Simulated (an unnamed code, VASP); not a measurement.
# CrCo35: VASP beside the unnamed code

Aim: how closely do two programs agree when they are given the same cell, functional and k mesh? The structure shown is the end of the VASP relaxation below.

Program: the unnamed code. Level of theory: plane waves, with VASP 6.6.1 beside it; single point at PBEsol. Results are calculated unless marked as measured.

## 1. The starting structure

The cell holds 36 atoms: 1 Cr and 35 Co. Cell: a = 7.359 Å, b = 7.359 Å, c = 7.912 Å, α = 90.0°, β = 90.0°, γ = 120.0°. It derives from Co. Nearest the centre at fractional (0.000, 0.000, 0.000): Cr1 at 0.00 Å, Co24 at 2.44 Å, Co23 at 2.44 Å, Co36 at 2.44 Å, Co35 at 2.44 Å, Co20 at 2.44 Å, Co19 at 2.44 Å, Co13 at 2.46 Å.

## 2. VASP: relaxation, PBEsol

This run makes the geometry at which the two programs are then compared.

Lines of VASP's logs that name or quote its potential files are left out.

Input file INCAR:

```
SYSTEM = CrCo35
PREC = Normal
ENCUT = 300
EDIFF = 1E-05
NELM = 120
ISMEAR = 1
SIGMA = 0.2
LREAL = Auto
ALGO = Fast
GGA = PS
NBANDS = 234
ISPIN = 2
MAGMOM = 3 2 2 2 2 2 2 2 2 2 2 2 2 2 2 2 2 2 2 2 2 2 2 2 2 2 2 2 2 2 2 2 2 2 2 2
LASPH = .TRUE.
LMAXMIX = 4
LORBIT = 11
LWAVE = .FALSE.
LCHARG = .TRUE.
KPAR = 4
NCORE = 2
IBRION = 2
NSW = 50
ISIF = 2
EDIFFG = -0.03
POTIM = 0.4
MAXMIX = 40
ISYM = 2
```

Input file POSCAR:

```
CrCo35
1.0
    7.3594550337      0.0000000000      0.0000000000
   -3.6797275170      6.3734750172      0.0000000000
    0.0000000000      0.0000000000      7.9121717524
Cr Co
1 35
Direct
    0.0000000000      0.0000000000      0.0000000000
    0.0000000000      0.0000000000      0.5000000000
    0.0000000000      0.3333333300      0.0000000000
    0.0000000000      0.3333333300      0.5000000000
    0.0000000000      0.6666666700      0.0000000000
    0.0000000000      0.6666666700      0.5000000000
    0.3333333300      0.0000000000      0.0000000000
    0.3333333300      0.0000000000      0.5000000000
    0.3333333300      0.3333333300      0.0000000000
    0.3333333300      0.3333333300      0.5000000000
    0.3333333300      0.6666666700      0.0000000000
    0.3333333300      0.6666666700      0.5000000000
    0.6666666700      0.0000000000      0.0000000000
    0.6666666700      0.0000000000      0.5000000000
    0.6666666700      0.3333333300      0.0000000000
    0.6666666700      0.3333333300      0.5000000000
    0.6666666700      0.6666666700      0.0000000000
    0.6666666700      0.6666666700      0.5000000000
    0.1111111100      0.2222222200      0.2500000000
    0.1111111100      0.2222222200      0.7500000000
    0.1111111100      0.5555555600      0.2500000000
    0.1111111100      0.5555555600      0.7500000000
    0.1111111100      0.8888888900      0.2500000000
    0.1111111100      0.8888888900      0.7500000000
    0.4444444400      0.2222222200      0.2500000000
    0.4444444400      0.2222222200      0.7500000000
    0.4444444400      0.5555555600      0.2500000000
    0.4444444400      0.5555555600      0.7500000000
    0.4444444400      0.8888888900      0.2500000000
    0.4444444400      0.8888888900      0.7500000000
    0.7777777800      0.2222222200      0.2500000000
    0.7777777800      0.2222222200      0.7500000000
    0.7777777800      0.5555555600      0.2500000000
    0.7777777800      0.5555555600      0.7500000000
    0.7777777800      0.8888888900      0.2500000000
    0.7777777800      0.8888888900      0.7500000000
```

Input file KPOINTS:

```
Automatic mesh
0
Gamma
5 5 4
0 0 0
```

Potentials, in the order of the species: Cr and Co (PBE family, release 64).

Started as:

```bash
> mpirun -np 8 vasp_std
```

Numbers of over 12 decimals in the logs are rounded to 6 here.

Log:

```text
[banner, memory and clock lines left out]
running    8 mpi-ranks, on    1 nodes
[...]
|                                                                             |
|               ----> ADVICE to this user running VASP <----                  |
|                                                                             |
|     You enforced a specific xc type in the INCAR file but a different       |
|     [... a line on the potential file left out ...]
|     I HOPE YOU KNOW WHAT YOU ARE DOING!                                     |
|                                                                             |

 LDA part: xc-table for (Slater+PW92), standard interpolation
 POSCAR, INCAR and KPOINTS ok, starting setup
[...]
entering main loop
       N       E                     dE             d eps       ncg     rms          rms(c)
DAV:   1     0.211585445743E+04    0.21159E+04   -0.87157E+04 14120   0.124E+03
DAV:   2    -0.719057969606E+02   -0.21878E+04   -0.20220E+04 14040   0.313E+02
[...]
RMM:   3    -0.281305152589E+03   -0.36592E-03   -0.18300E-03 16943   0.108E-01    0.707E-02
RMM:   4    -0.281305132881E+03    0.19708E-04   -0.21913E-04 15414   0.349E-02    0.499E-02
RMM:   5    -0.281305105313E+03    0.27568E-04   -0.35922E-05 11480   0.162E-02    0.254E-02
RMM:   6    -0.281305104055E+03    0.12576E-05   -0.10961E-05  8388   0.996E-03
   2 F= -.28130510E+03 E0= -.28131544E+03  d E =-.268201E-02  mag=    50.9004
 trial-energy change:   -0.002682  1 .order   -0.002663   -0.003734   -0.001591
 step:   1.7426(harm=  1.7426)  dis= 0.00588  next Energy=  -281.305676 (dE=-0.325E-02)
[...]
N       E                     dE             d eps       ncg     rms          rms(c)
DAV:   1    -0.281304866194E+03    0.23912E-03   -0.30792E-01 14550   0.103E+00    0.263E-01
RMM:   2    -0.281305617354E+03   -0.75116E-03   -0.40154E-03 14040   0.270E-01    0.278E-02
RMM:   3    -0.281305704589E+03   -0.87234E-04   -0.78369E-04 15884   0.763E-02    0.132E-02
RMM:   4    -0.281305722705E+03   -0.18116E-04   -0.18453E-04 15481   0.312E-02    0.106E-02
RMM:   5    -0.281305723305E+03   -0.59992E-06   -0.75777E-06  8919   0.880E-03
   3 F= -.28130572E+03 E0= -.28131608E+03  d E =-.330126E-02  mag=    50.8983
[...]
reached required accuracy - stopping structural energy minimisation
```

From OUTCAR (step 2):

```text
  Total        0.6149077      0.6149077     -0.9745199     -0.0000000     -0.0000000      0.0000000
  in kB        2.6546229      2.6546229     -4.2071078     -0.0000000     -0.0000000      0.0000000
  external PRESSURE =       0.3673794 kB  Pullay stress =       0.0000000 kB

 POSITION                                       TOTAL-FORCE (eV/Angst)
 -----------------------------------------------------------------------------------
      0.00000      0.00000      0.00000         0.000000      0.000000     -0.000000
      0.00000      0.00000      3.95609         0.000000      0.000000     -0.000000
     -1.22796      2.12806      0.00000         0.004794     -0.003464     -0.000000
      6.13218      2.12441      3.95609        -0.004671     -0.000097     -0.000000
     -2.45075      4.24600      0.00000        -0.000603      0.005884     -0.000000
      4.90589      4.24841      3.95609        -0.002420     -0.003996     -0.000000
     -1.22279      6.37288      0.00000        -0.005397     -0.002420     -0.000000
      2.45344      0.00065      3.95609         0.002251      0.004094     -0.000000
      1.22796      2.12806      0.00000        -0.004794     -0.003464     -0.000000
      1.22728      2.12441      3.95609         0.004671     -0.000097     -0.000000
     -0.00000      4.24898      0.00000         0.000000      0.000000     -0.000000
     -0.00000      4.24898      3.95609         0.000000      0.000000     -0.000000
      1.22279      6.37288      0.00000         0.005397     -0.002420     -0.000000
      4.90602      0.00065      3.95609        -0.002251      0.004094     -0.000000
[...]
-----------------------------------------------------------------------------------
    total drift:                               -0.000033      0.000019     -0.000000

  FREE ENERGIE OF THE ION-ELECTRON SYSTEM (eV)
  ---------------------------------------------------
  free  energy   TOTEN  =      -281.3057233046 eV

  energy  without entropy=     -281.3367820555  energy(sigma->0) =     -281.31607622

 reached required accuracy - stopping structural energy minimisation

 magnetization (x)
# of ion       s       p       d       tot
------------------------------------------
    1       -0.041  -0.096  -1.819  -1.957
    2       -0.013  -0.048   1.648   1.587
    3       -0.010  -0.049   1.486   1.427
    4       -0.014  -0.050   1.638   1.573
    5       -0.010  -0.049   1.486   1.427
    6       -0.014  -0.050   1.638   1.573
    7       -0.010  -0.049   1.486   1.427
    8       -0.014  -0.050   1.638   1.573
    9       -0.010  -0.049   1.486   1.427
   10       -0.014  -0.050   1.638   1.573
   11       -0.013  -0.048   1.613   1.551
   12       -0.011  -0.051   1.666   1.605
   13       -0.010  -0.049   1.486   1.427
[...]
--------------------------------------------------
tot         -0.484  -1.799  53.405  51.123

[... 1 further part left out ...]
```

The magnetic state follows from one typed start and may not be the lowest. The PAW data sets were made with PBE, which is usual practice but a small mismatch for other functionals. The data set Cr keeps the semicore shell frozen, which is cheaper and a little less accurate. The run keeps the 12 symmetry operations of its start, so it cannot find a distortion of lower symmetry.

[end of part 1 of 2]

[Lines on the potential files, build, host, timing and source positions are cut from VASP's logs without a mark.]

[Logs are printed without paths, hosts, clocks, repeated set-up lines and the standing remarks that a program may print on its own settings, such as how far it seeks lower states.]

[Hosts, paths, dates, database ids (printed as entryN), source tags and the programs' standing remarks are cut or masked in the printed files.]
